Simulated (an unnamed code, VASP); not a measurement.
## CsIn in two plane-wave programs

Aim: how closely do two programs agree when they are given the same cell, functional and k mesh? The cell is generated by rule, not measured, and may not be a known phase. The cell is taken from a series of runs on this material, whose earlier steps may have relaxed, scaled, displaced or heated it; both programs get it as it stands.

Calculated with the unnamed code; plane waves, with VASP 6.6.1 beside it; PBEsol.

The structure was built from a prototype and need not be the compound's stable phase.

### Step 1. Starting point

Symmetry: Cmmm, No. 65, orthorhombic system. The conventional cell has a = 5.662 Å, b = 5.680 Å, c = 5.272 Å, α = 90.00°, β = 90.00°, γ = 90.00°. Cs has 8 In at 3.87 to 3.88 Å and 4 Cs at 4.01 Å nearest. Nearest to In lie 8 Cs at 3.87 to 3.88 Å. Farther neighbours are not listed.

### Step 2. The unnamed code: relaxation of cell and atoms, PBEsol

The unnamed code runs on its default PAW (the set named soft_2) files.

The relaxed volume is the usual yardstick between codes: in a stiff, nearly cubic crystal its relative difference is about their pressure difference at one cell divided by the bulk modulus.

Input file input.yaml:

```yaml
crystal:
  lattice:
    - [2.8308084948, -2.8401357788, 0.0]
    - [2.8308084948, 2.8401357788, 0.0]
    - [0.0, 0.0, 5.2723609836]
  atoms:
    - { symbol: Cs, position: [0.0, 0.0, 0.0] }
    - { symbol: In, position: [0.5, 0.5, 0.5] }
kpoints:
  mp_grid: { grid: [10, 10, 8] }
hamiltonian:
  xc: pbesol
scf:
  occupations: { method: methfessel_paxton, width: 0.15 }
output:
  forces: true
  stress: true
  eigenvalues: true
relax:
  adjacent_minimum: "off"
  f_tol: 0.001
  max_steps: 60
  cell: { stress_tol: 0.01 }
```

The run is started by

```sh
> dft run input.yaml --threads 4 --pin off --max-ram 7168MiB --backend cpu --events-out ev --progress --plain --runs-dir out
```

Numbers of over 12 decimals in the logs are rounded to 6 here.

What it wrote:

```text
Engine: dft, aarch64-unknown-linux-gnu
Pseudopotentials: kind: paw
Pseudopotential: Cs, paw, valence charge 9, recommended cutoff 420 eV (normal), Cs.paw
Pseudopotential: In, paw, valence charge 13, recommended cutoff 420 eV (normal), In.paw
Functional definition: PBEsol
  exchange = pbesol_x
  correlation = pbesol_c
Crystal: 2 atoms, lattice volume = 84.778 Å³
Basis set: ecut = 420 eV, 1621 PW (Γ), exchange–correlation on 54×54×72 points (8 copies of the dense FFT grid, shifted against one another)
Bands: 15, of which v1, the nominal top of the filled ones, is band 11 counted from 1 (10 counted from 0)
Symmetry: 8 space group operations
Space group: Cmmm (ITA 65), of the structure as read, at distance tolerance 4.4e-5 Å
k-points: 155 of 800
Non-local potential: Cs, projectors of the file, l = 0: 3, l = 1: 2, l = 2: 2, l = 3: 2
Non-local potential: In, projectors of the file, l = 0: 2, l = 1: 2, l = 2: 2, l = 3: 2
PAW form: soft (Blöchl's): semilocal exchange-correlation on the pseudo side does not see the compensation charge
PAW frozen core: Cs, regenerated for the run's functional, and the local potential with it (the file was generated under x = pbe(κ = 0.804, μ = 0.219515), c = pbe(β = 0.066725))
PAW frozen core: In, regenerated for the run's functional, and the local potential with it (the file was generated under x = pbe(κ = 0.804, μ = 0.219515), c = pbe(β = 0.066725))
PAW one-centre angular grid: Cs, 194 points (default); XC on 64 Gauss nodes
PAW one-centre angular grid: In, 590 points (default); XC on 64 Gauss nodes
Initial density: superposition of atomic densities (neutral atoms: chi_scale 0, normalization atom), corrected by the library's trained network
Initial wavefunctions: pseudopotential atomic-orbital guess
Functional: x = pbesol(κ = 0.804, μ = 0.123457), c = pbesol(β = 0.046)
SCF iter   1: F=—  HF=-11110.843330 eV  |F-HF|=—  |Δ(HF+E_count)|=         —  Δρ=2.25e-3  dr2=5.29e-3  ethr=1.77e-3  ⟨swp⟩=7.0  Hψ=13167  notcnv=0
preconditioner: auto → Kerker (q_TF=auto, 2.179 Å⁻¹)  [metal: Δε(μ)=0.017 eV  Ē_g=13.073 eV  σ=0.150 eV  W_gap=0.10  n_scr=14 (ndim 8)  ℏωp=18.0 eV  f_vac=0.000  D(μ)=1.49/eV (n_scr^D=6)]
SCF iter   2: F=—  HF=-11110.842652 eV  |F-HF|=—  |Δ(HF+E_count)|=   6.78e-4  S|Δr|=    0.00e0  Δρ=1.33e-3  dr2=2.43e-3  ethr=2.40e-5  ⟨swp⟩=2.4  Hψ=5177  notcnv=0
SCF iter   3: F=—  HF=-11110.842596 eV  |F-HF|=—  |Δ(HF+E_count)|=   5.56e-5  S|Δr|=    0.00e0  Δρ=3.88e-4  dr2=2.46e-4  ethr=1.11e-5  ⟨swp⟩=2.0  Hψ=3798  notcnv=0
SCF iter   4: F=—  HF=-11110.842588 eV  |F-HF|=—  |Δ(HF+E_count)|=   8.60e-6  S|Δr|=    0.00e0  Δρ=1.88e-4  dr2=4.42e-5  ethr=1.12e-6  ⟨swp⟩=2.0  Hψ=3565  notcnv=0
SCF iter   5: F=—  HF=-11110.842576 eV  |F-HF|=—  |Δ(HF+E_count)|=   1.14e-5  S|Δr|=    0.00e0  Δρ=4.79e-5  dr2=3.97e-6  ethr=2.01e-7  ⟨swp⟩=2.0  Hψ=3964  notcnv=0
SCF iter   6: F=—  HF=-11110.842576 eV  |F-HF|=—  |Δ(HF+E_count)|=   7.25e-7  S|Δr|=    0.00e0  Δρ=1.01e-5  dr2=1.80e-7  ethr=1.80e-8  ⟨swp⟩=2.1  Hψ=3443  notcnv=0
SCF iter   7: F=-11110.842576 eV  HF=-11110.842576 eV  |F-HF|=8.89e-10  |Δ(HF+E_count)|=   6.61e-9  S|Δr|=    0.00e0  Δρ=2.47e-6  dr2=8.98e-9  ethr=4.55e-10  ⟨swp⟩=6.5  Hψ=11814  notcnv=0
SCF 1 converged in 7 iterations: F = -11110.842576 eV  dr2 = 8.98e-9
  greatest PAW one-centre occupation: 0.982 electrons in one spin orbital (limit 2), on the In atom at site 1 (counted from 0), in its partial waves of l = 2
relax step   1: F+E_penalty+E_count = -11110.84257566 eV  Δ(F+E_penalty+E_count) = +0.000e0 eV  max|allowed force component| = 5.049e-29 eV/Å  Δτ_max = 0.0000 Å  P = +0.031 GPa  Ω = 84.778 Å³  (7 SCF iters, dr2 threshold 1.00e-7 eV, accepted)
[...]
relax step   3: F+E_penalty+E_count = -11110.84262634 eV  Δ(F+E_penalty+E_count) = -2.544e-5 eV  max|allowed force component| = 1.242e-29 eV/Å  Δτ_max = 0.0000 Å  P = -0.010 GPa  Ω = 85.008 Å³  energy of the carried Pulay correction = -1.458e-5 eV  (5 SCF iters, dr2 threshold 4.42e-9 eV, accepted)
[...]
relax step   4: F+E_penalty+E_count = -11110.84263888 eV  Δ(F+E_penalty+E_count) = -1.254e-5 eV  max|allowed force component| = 0.000e0 eV/Å  Δτ_max = 0.0000 Å  P = -0.006 GPa  Ω = 84.946 Å³  energy of the carried Pulay correction = -1.073e-5 eV  (5 SCF iters, dr2 threshold 8.65e-10 eV, accepted)
[...]
relax step   5: F+E_penalty+E_count = -11110.84265629 eV  Δ(F+E_penalty+E_count) = -1.741e-5 eV  max|allowed force component| = 0.000e0 eV/Å  Δτ_max = 0.0000 Å  P = +0.001 GPa  Ω = 84.818 Å³  energy of the carried Pulay correction = -2.863e-6 eV  (6 SCF iters, dr2 threshold 3.53e-10 eV, accepted)
[...]
relax step   6: F+E_penalty+E_count = -11110.84265994 eV  Δ(F+E_penalty+E_count) = -3.646e-6 eV  max|allowed force component| = 6.705e-30 eV/Å  Δτ_max = 0.0000 Å  P = +0.001 GPa  Ω = 84.818 Å³  stress off target by 2.04e-3 GPa  SCF on the basis re-selected at this cell (its energy is not comparable with the rows above)  (5 SCF iters)
basis re-selected at this cell: Δ(F+E_penalty+E_count) = -3.646e-6 eV, ΔP = -0.000 GPa vs the last step (what re-selecting the basis moved, of the pressure what is left beyond the Pulay correction that the steps carried, after the strain that the cell walked since its last selection, with what the two solves' SCF thresholds leave and, on support functions, any second-order correction that the steps lacked; it is no m [...]
SCF converged after 5 iterations
Stability not checked: this state was not tested for a lower state beside it, because cold or Methfessel-Paxton smearing, or corrected tetrahedra, fill the levels in a way that the test cannot read (fill_not_monotonic; see scf.lower_state_search)
Free energy (F): -11110.842660 eV
Harris-Foulkes:  -11110.842660 eV  (|F-HF|=3.64e-12)
Internal energy: -11110.845103 eV  (E = F + TS)
E sigma→0 (E₀):  -11110.843271 eV
Entropy (-TS):   0.002443 eV (1.221 meV/atom)
Fermi energy:    6.575778 eV
--- Per-component energies (eV) ---
  E_band       = -112.943287
  E_kinetic    = 383.433780
  E_local      = -1600.253605  (includes V_loc(G=0)·N_el)
  E_nonlocal   = 398.319808
  E_hartree    = 625.231207
  E_xc         = -386.258716
  E_vxc        = -225.902875  (∫ρ·V_xc dr)
  E_paw        = -9064.075094  (= ΣΔE_a)
  E_vpaw       = -319.002823  (= ΣTr[D̂ρ^β])
  E_aug_tail   = 0.000024  (compensation charges beyond the density's cutoff)
  E_ewald      = -1467.622569
  E_core_change = 0.380063  (= ΣΔE_core)
  E_smearing   = 0.002443  (= −TS)
  E_closure    = 0.000000  (closes the sum)
  Σ components = -11110.842660   (vs F -11110.842660, Δ=0.00e0)
--- Forces (eV/Å), atoms counted from 1 ---
  atom   1  Cs    -0.00000000     0.00000000     0.00000000
  atom   2  In     0.00000000     0.00000000     0.00000000
  max |Σ_I F_I| component: 1.18e-29 eV/Å
--- Stress (GPa, compression-positive) ---
       -0.001506       0.000000       0.000000
        0.000000       0.001701       0.000000
        0.000000       0.000000       0.002044
  P = ⅓ Tr σ = 0.0007 GPa (0.007 kbar)
--- Band table (eV; the first three rows and the last of 155) ---
  k-point 0: bands = [... 7 lower, -2.4437, -2.4435, 0.5858, 7.6884, 7.7516, 8.6040, 10.2306, 10.2311]
  k-point 1: bands = [... 7 lower, -2.4403, -2.4401, 0.7284, 6.8300, 8.5301, 8.6328, 10.0327, 10.0335]
  k-point 2: bands = [... 7 lower, -2.4321, -2.4319, 1.0876, 5.9565, 8.7069, 9.2846, 9.6776, 9.6789]
  k-point 154: bands = [... 7 lower, -3.3235, -2.6663, 3.1005, 5.7222, 5.7235, 5.7510, 11.2284, 12.6278]
--- Relaxed structure (5 steps of the walk, 5 accepted, 1 SCFs on fresh bases) ---
  F+E_penalty+E_count = -11110.84265994 eV   max|allowed force component| = 6.705e-30 eV/Å   (the final SCF, on the basis selected at the relaxed cell)
  cell:  # Å, volume = 84.8181 Å³
    - [2.829191, -2.828466, 0.0]
    - [2.829191, 2.828466, 0.0]
    - [0.0, 0.0, 5.299628]
  atoms:
    - { symbol: Cs, position: [0, 0, 0.0] }
    - { symbol: In, position: [0.5, 0.5, 0.5] }
```

Run time: 15 s. Hardware: 4 threads of Arm Neoverse V2, shared host; peak memory 0.53 GiB.

### Step 3. VASP: relaxation of cell and atoms, PBEsol

The same cell, functional, mesh and smearing now go to VASP, with its own data sets.

Lines of VASP's logs that name or quote its potential files are left out.

Input file INCAR:

```
SYSTEM = CsIn
PREC = Accurate
ENCUT = 500
EDIFF = 1E-07
NELM = 120
ISMEAR = 1
SIGMA = 0.15
LREAL = .FALSE.
ALGO = Normal
GGA = PS
NBANDS = 17
LORBIT = 11
LWAVE = .FALSE.
LCHARG = .FALSE.
ISIF = 3
IBRION = 2
NSW = 80
EDIFFG = -0.005
LASPH = .TRUE.
GGA_COMPAT = .FALSE.
NELMIN = 4
KPAR = 2
```

Input file POSCAR:

```
CsIn
1.0
    2.8308080000     -2.8401360000      0.0000000000
    2.8308080000      2.8401360000      0.0000000000
    0.0000000000      0.0000000000      5.2723610000
Cs In
1 1
Direct
    0.0000000000      0.0000000000      0.0000000000
    0.5000000000      0.5000000000      0.5000000000
```

Input file KPOINTS:

```
Automatic mesh
0
Gamma
10 10 8
0 0 0
```

Potentials, in the order of the species: Cs_sv and In_d (PBE family, release 64).

The run is started by

```sh
> mpirun -np 2 vasp_std
```

What it wrote:

```text
[banner, memory and clock lines left out]
running    2 mpi-ranks, on    1 nodes
 distrk:  each k-point on    1 cores,    2 groups
 distr:  one band on    1 cores,    1 groups

 POSCAR found type information on POSCAR CsIn
 POSCAR found :  2 types and       2 ions
|                                                                             |
|               ----> ADVICE to this user running VASP <----                  |
|                                                                             |
|     You enforced a specific xc type in the INCAR file but a different       |
|     [... a line on the potential file left out ...]
|     I HOPE YOU KNOW WHAT YOU ARE DOING!                                     |
|                                                                             |

 LDA part: xc-table for (Slater+PW92), standard interpolation
 POSCAR, INCAR and KPOINTS ok, starting setup
 FFT: planning ... GRIDC
 FFT: planning ... GRID_SOFT
 FFT: planning ... GRID
 WAVECAR not read
 entering main loop
       N       E                     dE             d eps       ncg     rms          rms(c)
DAV:   1     0.157131157468E+03    0.15713E+03   -0.10168E+04  5278   0.129E+03
DAV:   2     0.115962208533E+02   -0.14553E+03   -0.14143E+03  5738   0.291E+02
DAV:   3    -0.319175571691E+01   -0.14788E+02   -0.14659E+02  6471   0.904E+01
DAV:   4    -0.361704831227E+01   -0.42529E+00   -0.42449E+00  6575   0.180E+01
DAV:   5    -0.362855069546E+01   -0.11502E-01   -0.11501E-01  6832   0.277E+00    0.132E+00
DAV:   6    -0.357758710383E+01    0.50964E-01   -0.80980E-02  7108   0.287E+00    0.551E-01
DAV:   7    -0.356475293488E+01    0.12834E-01   -0.45300E-02  6838   0.176E+00    0.255E-01
DAV:   8    -0.356472173125E+01    0.31204E-04   -0.35325E-03  6614   0.477E-01    0.596E-02
DAV:   9    -0.356472589568E+01   -0.41644E-05   -0.37034E-04  6915   0.215E-01    0.232E-02
DAV:  10    -0.356472357215E+01    0.23235E-05   -0.47600E-05  7181   0.585E-02    0.129E-02
DAV:  11    -0.356472501700E+01   -0.14449E-05   -0.52979E-06  6275   0.201E-02    0.267E-03
DAV:  12    -0.356472489413E+01    0.12287E-06   -0.31835E-07  5869   0.337E-03    0.160E-03
DAV:  13    -0.356472480908E+01    0.85052E-07   -0.39512E-08  3340   0.200E-03
   1 F= -.35647248E+01 E0= -.35654901E+01  d E =-.356472E+01
[...]
2 F= -.35647635E+01 E0= -.35655275E+01  d E =-.387397E-04
[...]
3 F= -.35647793E+01 E0= -.35655419E+01  d E =-.545085E-04
[...]
4 F= -.35647795E+01 E0= -.35655419E+01  d E =-.547127E-04
[...]
5 F= -.35647792E+01 E0= -.35655414E+01  d E =-.543837E-04
[...]
6 F= -.35647794E+01 E0= -.35655417E+01  d E =-.546026E-04
 curvature:  -1.07 expect dE=-0.368E-05 dE for cont linesearch -0.443E-07
 ZBRENT: accuracy reached
 trial: gam= 0.09118 g(F)=  0.312E-59 g(S)=  0.343E-05 ort =-0.149E-05 (trialstep = 0.125E+01)
 search vector abs. value=  0.360E-05
 bond charge predicted
       N       E                     dE             d eps       ncg     rms          rms(c)
DAV:   1    -0.356480036188E+01   -0.21031E-04   -0.78455E-04  5638   0.217E-01    0.218E-02
DAV:   2    -0.356478885228E+01    0.11510E-04   -0.23796E-05  6878   0.630E-02    0.133E-02
DAV:   3    -0.356478301134E+01    0.58409E-05   -0.11826E-05  7869   0.506E-02    0.287E-03
DAV:   4    -0.356478319687E+01   -0.18553E-06   -0.15617E-06  6158   0.103E-02    0.227E-03
DAV:   5    -0.356478327679E+01   -0.79915E-07   -0.58850E-08  2904   0.370E-03
   7 F= -.35647833E+01 E0= -.35655474E+01  d E =-.386508E-05
 ZBRENT: can't locate minimum, use default step
 trial-energy change:   -0.000004  1 .order   -0.000004   -0.000004   -0.000003
 step:   5.0171(harm=  6.3319)  dis= 0.00000  next Energy=    -3.564790 (dE=-0.104E-04)
 reached required accuracy - stopping structural energy minimisation
```

Hardware: 2 MPI ranks of Intel Xeon Platinum 8488C (Sapphire Rapids), shared host.

OUTCAR, selected parts (step 3):

```text
ion  position               nearest neighbor table
   1  0.000  0.000  0.000-
   2  0.500  0.500  0.500-

  LATTYP: Found a base centered orthorhombic cell.
 ALAT       =     5.6616160000
 B/A-ratio  =     1.0032951723
 C/A-ratio  =     0.9312466617

 Subroutine GETGRP returns: Found  8 space group operations
 (whereof  8 operations were pure point group operations)

The static configuration has the point symmetry D_2h.

 Found    155 irreducible k-points:

   k-points           NKPTS =    155   k-points in BZ     NKDIM =    155   number of bands    NBANDS=     17

   dimension x,y,z NGX =    30 NGY =   30 NGZ =   40
   dimension x,y,z NGXF=    60 NGYF=   60 NGZF=   80

   ENCUT  =  500.0 eV  36.75 Ry    6.06 a.u.   7.31  7.31  9.61*2*pi/ulx,y,z

   NELECT =      22.0000    total number of electrons

 k-points in reciprocal lattice and weights: Automatic mesh
   0.00000000  0.00000000  0.00000000       0.001
   0.10000000  0.00000000  0.00000000       0.005
   0.20000000  0.00000000  0.00000000       0.005
   0.30000000  0.00000000  0.00000000       0.005
   0.40000000  0.00000000  0.00000000       0.005
   0.50000000  0.00000000  0.00000000       0.003
   0.10000000  0.10000000  0.00000000       0.003
   0.20000000  0.10000000  0.00000000       0.005
   0.30000000  0.10000000  0.00000000       0.005
[...]
-0.40000000  0.40000000  0.50000000       0.003
   0.50000000  0.50000000  0.50000000       0.001

 average (electrostatic) potential at core
       1 -48.6723       2 -97.8473

 E-fermi :   3.3047

 k-point     1 :       0.0000    0.0000    0.0000
  band No.  band energies     occupation
    ...
      6     -11.1522      2.00000
      7      -6.2024      2.00000
      8      -5.7244      2.00000
      9      -5.7227      2.00000
     10      -2.6737      2.00000
     11       4.4299     -0.00000
     12       4.5162     -0.00000
     13       5.3281     -0.00000
     14       6.9590      0.00000
     15       6.9618      0.00000
    ...

 k-point     2 :       0.1000    0.0000    0.0000
  band No.  band energies     occupation
    ...
      6     -11.1541      2.00000
      7      -6.1820      2.00000
      8      -5.8648      2.00000
      9      -5.7116      2.00000
     10      -2.5453      2.00000
     11       4.4084     -0.00000
     12       4.5800     -0.00000
     13       5.2170     -0.00000
     14       6.4643      0.00000
     15       6.9487      0.00000
    ...

 k-point     3 :       0.2000    0.0000    0.0000
  band No.  band energies     occupation
    ...
      6     -11.1592      2.00000
      7      -6.1973      2.00000
      8      -6.1278      2.00000
      9      -5.6801      2.00000
     10      -2.2082      2.00000
     11       4.1224     -0.00000
     12       4.2607     -0.00000
     13       4.9450     -0.00000
     14       6.7589      0.00000
     15       6.8817      0.00000
    ...

  Total        0.0013944     -0.0093265     -0.0000151      0.0000000      0.0000000      0.0000000
  in kB        0.0262499     -0.1755725     -0.0002837      0.0000000      0.0000000      0.0000000
  external PRESSURE =      -0.0498687 kB  Pullay stress =       0.0000000 kB

  energy-cutoff  :      500.00
  volume of cell :       85.11
      direct lattice vectors                 reciprocal lattice vectors
     2.835861786 -2.840341285  0.000000000     0.176313247 -0.176035184  0.000000000
     2.835861786  2.840341285  0.000000000     0.176313247  0.176035184  0.000000000
     0.000000000  0.000000000  5.283078741     0.000000000  0.000000000  0.189283569

 POSITION                                       TOTAL-FORCE (eV/Angst)
 -----------------------------------------------------------------------------------
      0.00000     -0.00000      0.00000         0.000000     -0.000000      0.000000
      2.83586      0.00000      2.64154        -0.000000      0.000000      0.000000
 -----------------------------------------------------------------------------------
    total drift:                                0.000000      0.000000      0.000000

  FREE ENERGIE OF THE ION-ELECTRON SYSTEM (eV)
  ---------------------------------------------------
  free  energy   TOTEN  =        -3.5647832768 eV

  energy  without entropy=       -3.5670754978  energy(sigma->0) =       -3.56554735

 reached required accuracy - stopping structural energy minimisation

 total charge
# of ion       s       p       d       tot
------------------------------------------
    1        1.864   4.636   0.070   6.570
    2        1.036   0.428   9.822  11.286
--------------------------------------------------
tot          2.899   5.065   9.892  17.856

[... 3 further parts left out ...]
```

CONTCAR:

```
CsIn
   1.00000000000000
     2.8358617860849815   -2.8403412846333387    0.0000000000000000
     2.8358617860849815    2.8403412846333387    0.0000000000000000
     0.0000000000000000    0.0000000000000000    5.2830787410375768
  Cs              In
     1     1
Direct
     0.0000000000000000    0.0000000000000000    0.0000000000000000
     0.5000000000000000    0.5000000000000000    0.5000000000000000
```

### Step 4. Comparison

Known differences besides the potentials themselves: the cutoff is 420 eV in the unnamed code and 500 eV in VASP; the unnamed code makes its cores anew for this functional, VASP keeps those of its PBE data sets; the unnamed code adds a Pulay correction to the stress that steers its cell, VASP none. Total energies have different zeros and are not compared.

The two programs side by side:

| quantity | unnamed code | VASP | difference |
| --- | --- | --- | --- |
| volume (Å³) | 84.82 | 85.11 | -0.34 % |
| edge a after relaxation, in the typed setting (Å) | 4.001 | 4.014 | -0.33 % |
| edge c after relaxation, in the typed setting (Å) | 5.300 | 5.283 | +0.31 % |

Found at a tolerance of 0.01 Å, the end structures differ in symmetry: P4/mmm in the unnamed code, Cmmm in VASP; the atoms lie within 0.05 Å of each other, which can come from where the walks stopped or from unlike electronic states.

### Step 5. Results

```yaml
difference_in_volume_relaxation_of_cell_and_atoms_pbesol: -0.34 %
```

**Reading.** The difference in volume is -0.34 % (relaxation of cell and atoms, PBEsol), within the 1.2 % picked in this series as the mark of a large difference, as far as the stopping tolerances let one tell. 3 further pairs of this series are not shown here. How closely two codes agree says nothing of how well the functional describes the real material.

[Lines on the potential files, build, host, timing and source positions are cut from VASP's logs without a mark.]

[Logs are printed without paths, hosts, clocks, repeated set-up lines and the standing remarks that a program may print on its own settings, such as how far it seeks lower states.]

[Hosts, paths, dates, database ids (printed as entryN), source tags and the programs' standing remarks are cut or masked in the printed files.]

[VASP runs that did not converge can be left out without a line of their own.]
